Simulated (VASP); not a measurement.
VASP runs on Cr (bcc, AFM order) share one base input (PBE GGA, plane waves, VASP's PBE PAW potentials (set 64)) and change the settings named in each case.

POSCAR:
```
Cr
1
    2.8159650000     0.0000000000     0.0000000000
    0.0000000000     2.8441290000     0.0000000000
    0.0000000000     0.0000000000     2.8880030000
Cr
2
Direct
  0.0000000000   0.0000000000   0.0000000000
  0.5085770000   0.5000000000   0.5000000000
```

KPOINTS:
```
Automatic mesh
0
Gamma
12 12 11
0 0 0
```

INCAR:
```
# general
SYSTEM  = Cr
PREC    = Accurate
ENCUT   = 400   # plane-wave cut-off (eV)
LREAL   = .FALSE.   # projection in real space or not
LASPH   = .TRUE.   # aspherical one-centre terms

# electronic loop
EDIFF   = 1E-6   # SCF stop (eV)
NELM    = 100
ALGO    = Normal
LMAXMIX = 4   # l cut-off of mixed one-centre charges

# smearing
ISMEAR  = 1
SIGMA   = 0.1   # width (eV)

# functional
GGA     = PE   # PBE

# spin
ISPIN   = 2   # spin-polarised
MAGMOM  = 1.5 -1.5

# ions
ISIF    = 2   # forces and stress, cell fixed

# output
LWAVE   = .FALSE.
LCHARG  = .FALSE.
LORBIT  = 10
```

POTCAR, in this order: Cr_pv (PBE.64 set). Program: vasp_std.

Task: The input is changed, and against the base run the energy per atom (σ→0) increases by 0.012 eV/atom; the pressure drops by 4.06 GPa; the largest force drops by 0.029 eV/Å. Which change was made?
A) NUPDOWN = 1
B) MAGMOM = 0 0
C) NUPDOWN = 0
D) NUPDOWN = 2

Result: B, MAGMOM = 0 0

The crystal is bcc Cr with AFM order, deliberately distorted: the cell is strained to orthorhombic and one atom is moved off the body centre. The cell was not relaxed at this level, forces remain on its atoms. The base run starts from AFM moments; the run started from zero moments ends 0.012 eV/atom higher.
